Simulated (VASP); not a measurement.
Here is the system:

```xyz
8
Lattice="-3.7455 3.7455 3.7455 3.7455 -3.7455 3.7455 3.7455 3.7455 -3.7455" Properties=species:S:1:pos:R:3 pbc="T T T"
Na     0.0000     3.7455     0.0000
Na     3.7455     0.0000     0.0000
Na     0.0000     0.0000     3.7455
Sb     0.0000     0.0000     0.0000
Se     1.4389     1.4389    -1.4389
Se     1.4389    -1.4389     1.4389
Se     2.3065     2.3065     2.3065
Se    -1.4389     1.4389     1.4389
```

The numbers are results of PBEsol GGA, VASP's PBE PAW potentials (set 64) (plane waves; VASP), not measurements. Run with 300 eV cut-off, 4×4×4 Γ-centred mesh, Gaussian smearing of 0.010 eV, potentials Na_pv Sb Se.

At this cut-off the stress carries a Pulay error, which pulls relaxed volumes low.

**Question.** Give the force on each atom (eV/Å).

**Answer.** 
| atom | Fx | Fy | Fz |
|---|---|---|---|
| Na1 | 0.000 | 0.000 | 0.000 |
| Na2 | 0.000 | 0.000 | 0.000 |
| Na3 | 0.000 | 0.000 | 0.000 |
| Sb4 | 0.000 | 0.000 | 0.000 |
| Se5 | 0.099 | 0.099 | -0.099 |
| Se6 | 0.099 | -0.099 | 0.099 |
| Se7 | -0.099 | -0.099 | -0.099 |
| Se8 | -0.099 | 0.099 | 0.099 |

**Question.** Give the stress tensor in GPa (positive for a compressed cell).

**Answer.** 
```
-0.26   0.00   0.00
 0.00  -0.26   0.00
 0.00   0.00  -0.26
```
The pressure is its mean diagonal, -0.26 GPa.

The structure comes from a computed database's Na3SbSe4 entry (I-43m); how it stands against other phases isn't given here. The cell was not relaxed at this level.
